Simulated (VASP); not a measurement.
Data:

```
CELL_PARAMETERS angstrom
      4.64414     0.00000     0.00000
      0.00000     4.64414     0.00000
      0.00000     0.00000     3.11413
ATOMIC_POSITIONS crystal
  Zn 0.00000 0.00000 0.00000
  Zn 0.50000 0.50000 0.50000
  F  0.30271 0.30271 0.00000
  F  0.80271 0.19729 0.50000
  F  0.19729 0.80271 0.50000
  F  0.69729 0.69729 0.00000
```

These are PBEsol GGA, VASP's PBE PAW potentials (set 64) (plane waves; VASP 6.6.1) values and carry that method's errors. Settings: 620 eV cut-off, 5×5×7 Γ-centred mesh, Gaussian smearing of 0.050 eV, potentials Zn F.

Energy and stress use the plane-wave basis of the starting cell. That cell is already compressed: its computed pressure is about 4.9 GPa, not zero.

### Question
The ions, cell shape and volume at an external pressure of 10.0 GPa are relaxed. What does this cell relax into?

### Answer

```
CELL_PARAMETERS angstrom
      4.58096     0.00000     0.00000
      0.00000     4.58096     0.00000
      0.00000     0.00000     3.09060
ATOMIC_POSITIONS crystal
  Zn 0.00000 0.00000 0.00000
  Zn 0.50000 0.50000 0.50000
  F  0.30222 0.30222 0.00000
  F  0.80222 0.19778 0.50000
  F  0.19778 0.80222 0.50000
  F  0.69778 0.69778 0.00000
```
Space group P4_2/mnm (136), at a tolerance of 0.03 Å.

### Question
How do energy and volume change from the first to the last step?

### Answer
The energy (σ→0) changes by +17.5 meV/atom and the volume by -3.4 %, in 6 ionic steps.

The compound is ZnF2 in the rutile structure. This run relaxes it under an external pressure of 10 GPa. Symmetry was kept, so distortions that lower it aren't found.
